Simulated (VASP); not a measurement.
# RbZn4As3 (P1) in VASP: further runs

Runs on RbZn4As3. Level: PBE. Tasks: single point.

Program: VASP 6.6.1. These are calculated values, not measurements. Logs are shortened: lines on timing, memory, paths and dates and some standing lists are left out, and cuts for length are marked.

## Step 1: The cell of the first run

The typed cell holds 8 atoms: a = 4.201 Å, b = 4.189 Å, c = 10.512 Å, α = 89.15°, β = 90.18°, γ = 90.47°.

## Step 2: Single point, PBE

The input, INCAR:

```
SYSTEM = RbZn4As3
PREC = Accurate
ENCUT = 520
EDIFF = 1E-7
ISMEAR = -1
SIGMA = 0.1
LREAL = .False.
LASPH = .True.
NELM = 100
ALGO = Normal
ISIF = 2
LWAVE = .False.
LCHARG = .True.
GGA = PE
LELF = .True.
LVHAR = .True.
NBANDS = 46
```

The input, KPOINTS:

```
Automatic mesh
0
Gamma
  4 4 2
  0 0 0
```

The input, POSCAR:

```
RbZn4As3
1.0
    4.2004714300     -0.0171041300     -0.0063944900
   -0.0171041300      4.1889633600      0.0312265300
   -0.0158625800      0.0774566400     10.5121309700
Rb Zn As
1 4 3
Direct
    0.8893174459      0.0701778842      0.4926810115
    1.0297857925      0.5040419967      0.1507699511
    0.4768283014      0.9926274991      0.1517172651
    0.0447014711      0.4857669164      0.8567730990
    0.4908535326      0.9676668656      0.8307690329
    0.5164356005      0.4580252354      0.2710064983
    0.5254264137      0.4391830424      0.6985493895
    1.0072814881      0.9900128841      1.0068856081
```

Potentials or basis: VASP PAW PBE potentials, release 64 (Rb_sv, Zn, As).

Command:

```
$ cat potpaw_PBE.64/Rb_sv/POTCAR potpaw_PBE.64/Zn/POTCAR potpaw_PBE.64/As/POTCAR > POTCAR
$ mpirun -np 1 vasp_std > vasp.out
```

OUTCAR:

```text
SYSTEM = RbZn4As3
   PREC = Accurate
   ENCUT = 520
   EDIFF = 1E-7
   ISMEAR = -1
   LREAL = .False.
   LASPH = .True.
   NELM = 100
   ISIF = 2
   GGA = PE

 ion  position               nearest neighbor table
   1  0.889  0.070  0.493-   7 3.09   6 3.23   7 3.71   7 3.77   6 3.81   6 3.86   5 3.95   3 3.99
                             2 4.05   4 4.27   7 4.33   5 4.37   3 4.38   2 4.38
   2  0.030  0.504  0.151-   6 2.41   6 2.51   8 2.52   8 2.65   3 2.77   3 2.86   1 4.05   1 4.38

   3  0.477  0.993  0.152-   6 2.34   8 2.49   6 2.56   8 2.70   2 2.77   2 2.86   1 3.99   1 4.38

   4  0.045  0.486  0.857-   8 2.59   7 2.63   8 2.66   7 2.75   5 2.75   5 2.90   1 4.27
   5  0.491  0.968  0.831-   7 2.40   7 2.64   4 2.75   8 2.76   8 2.85   4 2.90   1 3.95   1 4.37

   6  0.516  0.458  0.271-   3 2.34   2 2.41   2 2.51   3 2.56   1 3.23   1 3.81   1 3.86
   7  0.525  0.439  0.699-   5 2.40   4 2.63   5 2.64   4 2.75   1 3.09   1 3.71   1 3.77   1 4.33

   8  0.007  0.990  0.007-   3 2.49   2 2.52   4 2.59   2 2.65   4 2.66   3 2.70   5 2.76   5 2.85

  LATTYP: Found a triclinic cell.
 ALAT       =     4.1891146653
 B/A-ratio  =     2.6875609754
 C/A-ratio  =     1.0027204926
 COS(alpha) =     0.0001801341
 COS(beta)  =     0.0081660723
 COS(gamma) =     0.3582392022

  Lattice vectors:

 A1 = (  -0.0171041300,   4.1889633600,   0.0312265300)
 A2 = (  -0.0012415500,   4.1115067200, -10.4809044400)
 A3 = (  -4.2004714300,   0.0171041300,   0.0063944900)

Analysis of symmetry for initial positions (statically):
=====================================================================
 Subroutine PRICEL returns:
 Original cell was already a primitive cell.

 Routine SETGRP: Setting up the symmetry group for a
 triclinic supercell.

 Subroutine GETGRP returns: Found  1 space group operations
 (whereof  1 operations were pure point group operations)
 out of a pool of  2 trial point group operations.

The static configuration has the point symmetry C_1 .

Analysis of symmetry for dynamics (positions and initial velocities):
=====================================================================
 Subroutine PRICEL returns:
 Original cell was already a primitive cell.

 Routine SETGRP: Setting up the symmetry group for a
 triclinic supercell.

 Subroutine GETGRP returns: Found  1 space group operations
 (whereof  1 operations were pure point group operations)
 out of a pool of  2 trial point group operations.

The dynamic configuration has the point symmetry C_1 .

 Subroutine INISYM returns: Found  1 space group operations
 (whereof  1 operations are pure point group operations),
 and found     1 'primitive' translations

----------------------------------------------------------------------------------------

                                     Primitive cell

  volume of cell :     184.9538

  direct lattice vectors                    reciprocal lattice vectors
     4.200471430 -0.017104130 -0.006394490     0.238073000  0.000969461  0.000352104
    -0.017104130  4.188963360  0.031226530     0.000969461  0.238739607 -0.001757645
    -0.015862580  0.077456640 10.512130970     0.000141939 -0.000708592  0.095133626

  length of vectors
     4.200511121  4.189114665 10.512428296     0.238075234  0.238748045  0.095136371

  position of ions in fractional coordinates (direct lattice)
     0.889317446  0.070177884  0.492681011
     0.029785793  0.504041997  0.150769951
     0.476828301  0.992627499  0.151717265
     0.044701471  0.485766916  0.856773099
     0.490853533  0.967666866  0.830769033
     0.516435601  0.458025235  0.271006498
     0.525426414  0.439183042  0.698549390
     0.007281488  0.990012884  0.006885608

  ion indices of the primitive-cell ions
   primitive index   ion index
                 1           1
                 2           2
                 3           3
                 4           4
                 5           5
                 6           6
                 7           7
                 8           8

----------------------------------------------------------------------------------------

 KPOINTS: Automatic mesh

Automatic generation of k-mesh.
 Grid dimensions read from file:
 generate k-points for:    4    4    2

 Generating k-lattice:

  Cartesian coordinates                     Fractional coordinates (reciprocal lattice)
     0.059518250  0.000242365  0.000088026     0.250000000  0.000000000  0.000000000
     0.000242365  0.059684902 -0.000439411    -0.000000000  0.250000000  0.000000000
     0.000070970 -0.000354296  0.047566813     0.000000000 -0.000000000  0.500000000

  Length of vectors
     0.059518808  0.059687011  0.047568185

  Shift w.r.t. Gamma in fractional coordinates (k-lattice)
     0.000000000  0.000000000  0.000000000

 Subroutine IBZKPT returns following result:
 ===========================================

 Found     20 irreducible k-points:

 Following reciprocal coordinates:
            Coordinates               Weight
  0.000000  0.000000  0.000000      1.000000
  0.250000 -0.000000  0.000000      2.000000
  0.500000 -0.000000  0.000000      1.000000
 -0.000000  0.250000 -0.000000      2.000000
  0.250000  0.250000 -0.000000      2.000000
  0.500000  0.250000 -0.000000      2.000000
[... 12 lines left out ...]
  0.250000  0.500000  0.500000      2.000000
  0.500000  0.500000  0.500000      1.000000
   k-points           NKPTS =     20   k-points in BZ     NKDIM =     20   number of bands    NBANDS=     46
   number of dos      NEDOS =    301   number of ions     NIONS =      8
   total plane-waves  NPLWV =  81920
   dimension x,y,z NGX =    32 NGY =   32 NGZ =   80
   dimension x,y,z NGXF=    64 NGYF=   64 NGZF=  160
   ions per type =               1   4   3
   NGX,Y,Z   is equivalent  to a cutoff of  12.66, 12.70, 12.65 a.u.
   NGXF,Y,Z  is equivalent  to a cutoff of  25.33, 25.40, 25.30 a.u.
 SYSTEM =  RbZn4As3
   PREC   = accura    normal or accurate (medium, high low for compatibility)
   ISTART =      0    job   : 0-new  1-cont  2-samecut
   ICHARG =      2    charge: 1-file 2-atom 10-const
   ISPIN  =      1    spin polarized calculation?
   LNONCOLLINEAR =      F non collinear calculations
   LSORBIT =      F    spin-orbit coupling
   LASPH  =      T    aspherical Exc in radial PAW
   ENCUT  =  520.0 eV  38.22 Ry    6.18 a.u.   7.81  7.79 19.55*2*pi/ulx,y,z
   NELM   =    100;   NELMIN=  2; NELMDL= -5     # of ELM steps
   EDIFF  = 0.1E-06   stopping-criterion for ELM
   LREAL  =      F    real-space projection
   EDIFFG = 0.1E-05   stopping-criterion for IOM
   NSW    =      0    number of steps for IOM
   IBRION =     -1    ionic relax: 0-MD 1-quasi-New 2-CG
   NFREE  =      0    steps in history (QN), initial steepest desc. (CG)
   ISIF   =      2    stress and relaxation
   ISYM   =      2    0-nonsym 1-usesym 2-fastsym
   POTIM  = 0.5000    time-step for ionic-motion
   TEBEG  =    0.0;   TEEND  =   0.0 temperature during run
   PSTRESS=    0.0 pullay stress
   NELECT =      72.0000    total number of electrons
   NUPDOWN=      -1.0000    fix difference up-down
   EMIN   =  10.00;   EMAX   =-10.00  energy-range for DOS
   EFERMI =   0.00;   METHOD = LEGACY
   ISMEAR =    -1;   SIGMA  =   0.10  broadening in eV -4-tet -1-fermi 0-gaus
   EFERMI_NEDOS =   21; number of points for ismear=-14 and -15
   IALGO  =     38    algorithm
   IMIX   =      4    mixing-type and parameters
     AMIX     =   0.40;   BMIX     =  1.00
     AMIX_MAG =   1.60;   BMIX_MAG =  1.00
  volume/ion in A,a.u.               =      23.12       156.02
  Fermi-wavevector in a.u.,A,eV,Ry     =   1.195358  2.258899 19.441093  1.428880
  Thomas-Fermi vector in A             =   2.331325
   LORBIT       =      0    0 simple, 1 ext, 2 COOP (PROOUT), +10 PAW based schemes
   GGA     = PE    functional components
   LHFCALC =     F    Hartree Fock is set to
   AEXX    =    0.0000 exact exchange contribution
   IVDW    =     0    specifies the selected vdW correction
   LEPSILON=     F    determine dielectric tensor
   LRPA    =     F    only Hartree local field effects (RPA)
 non-spin polarized calculation
  energy-cutoff  :      520.00
  volume of cell :      184.95
 maximum number of plane-waves:      5014
   NGX = 15   NGY = 15   NGZ = 39

 number of electron      71.9999995 magnetization

 Free energy of the ion-electron system (eV)
  ---------------------------------------------------
  ext. energy  EPLUGINS =         0.00000000
  ---------------------------------------------------
  free energy    TOTEN  =       -20.88326937 eV

  energy without entropy =      -20.85526007  energy(sigma->0) =      -20.86926472

 E-fermi :   2.6751     XC(G=0):  -9.3143

 val. band max:        2.5666226919   @ k =  -0.0000  -0.0000   0.5000
 cond. band min:       2.6807056604   @ k =   0.0000   0.0000   0.0000
 fundamental gap:      0.1140829685
 Fermi energy:         2.6750529096

 k-point     1 :       0.0000    0.0000    0.0000
  band No.  band energies     occupation
      1     -24.9209      2.00000
      2      -9.8823      2.00000
      3      -9.4581      2.00000
      4      -9.0135      2.00000
      5      -8.9272      2.00000
      6      -8.4216      2.00000
[... 38 lines left out ...]
     45       6.9851      0.00000
     46       7.2374      0.00000

 k-point     2 :       0.2500   -0.0000    0.0000
  band No.  band energies     occupation
      1     -24.9129      2.00000
      2      -9.6021      2.00000
      3      -9.3408      2.00000
      4      -9.1524      2.00000
      5      -8.9319      2.00000
      6      -8.3857      2.00000
[... 38 lines left out ...]
     45       7.1872      0.00000
     46       7.5959      0.00000

 k-point     3 :       0.5000   -0.0000    0.0000
  band No.  band energies     occupation
      1     -24.9049      2.00000
      2      -9.4307      2.00000
      3      -9.1954      2.00000
      4      -9.0724      2.00000
      5      -8.9173      2.00000
      6      -8.4305      2.00000
[... 822 lines left out ...]
     45       7.8052      0.00000
     46       8.1635      0.00000

 k-point    20 :       0.5000    0.5000    0.5000
  band No.  band energies     occupation
      1     -24.8890      2.00000
      2      -9.3250      2.00000
      3      -9.1860      2.00000
      4      -9.0552      2.00000
      5      -8.6118      2.00000
      6      -8.1081      2.00000
[... 38 lines left out ...]
     45       8.8271      0.00000
     46       9.1512      0.00000

------------------------ aborting loop because EDIFF is reached ----------------------------------------

  FORCE on cell =-STRESS in cart. coord.  units (eV):
  Direction    XX          YY          ZZ          XY          YZ          ZX
  --------------------------------------------------------------------------------------
  -------------------------------------------------------------------------------------
  Total        2.4960230      4.6221728      2.2282875     -0.7092402     -0.4692516      0.8573735
  in kB       21.6219987     40.0399411     19.3027190     -6.1438499     -4.0649296      7.4270661
  external PRESSURE =      26.9882196 kB  Pullay stress =       0.0000000 kB

 VOLUME and BASIS-vectors are now :
 -----------------------------------------------------------------------------
  energy-cutoff  :      520.00
  volume of cell :      184.95
      direct lattice vectors                 reciprocal lattice vectors
     4.200471430 -0.017104130 -0.006394490     0.238073000  0.000969461  0.000352104
    -0.017104130  4.188963360  0.031226530     0.000969461  0.238739607 -0.001757645
    -0.015862580  0.077456640 10.512130970     0.000141939 -0.000708592  0.095133626

 POSITION                                       TOTAL-FORCE (eV/Angst)
 -----------------------------------------------------------------------------------
      3.72654      0.31692      5.17563         0.569423     -0.565322     -0.125531
      0.11410      2.12258      1.60046        -0.542387     -0.095153     -0.002903
      1.98352      4.16168      1.62282         0.406740     -0.784534     -0.332670
      0.16587      2.10046      9.02139        -0.287242      0.019753     -0.629120
      2.03209      4.10947      8.76023         0.122050     -0.562058      0.124782
      2.15714      1.93081      2.85986         0.351237      0.886575      0.929183
      2.18845      1.88484      7.35360        -0.213564      1.042536      1.095607
      0.01354      4.14754      0.10325        -0.406257      0.058203     -1.059348
 -----------------------------------------------------------------------------------
    total drift:                                0.000075      0.001115     -0.001793

  FREE ENERGIE OF THE ION-ELECTRON SYSTEM (eV)
  ---------------------------------------------------
  free  energy   TOTEN  =       -20.8832693731 eV

  energy  without entropy=      -20.8552600699  energy(sigma->0) =      -20.86926472
```

Run time: 4.3 min. Hardware: 1 thread of AMD EPYC 7R43 (Zen 3), shared host; peak memory 0.34 GiB.

Results:

```
Free energy            : -20.8833 eV
Pressure               : 2.7 GPa
Largest force          : 1.527 eV/Å
Band gap on the k mesh : 0.11 eV, indirect (least direct gap 0.12 eV)
```

Forces on the atoms (eV/Å):
```
Rb   0.569 -0.565 -0.126
Zn  -0.542 -0.095 -0.003
Zn   0.407 -0.785 -0.333
Zn  -0.287  0.020 -0.629
Zn   0.122 -0.562  0.125
As   0.351  0.887  0.929
As  -0.214  1.043  1.096
As  -0.406  0.058 -1.059
```

Caveat: forces of over 1 eV/Å act on the atoms, so gaps and moduli don't describe the material at rest. A k mesh can miss the band edges.

(Part 1 of 2 ends here.)
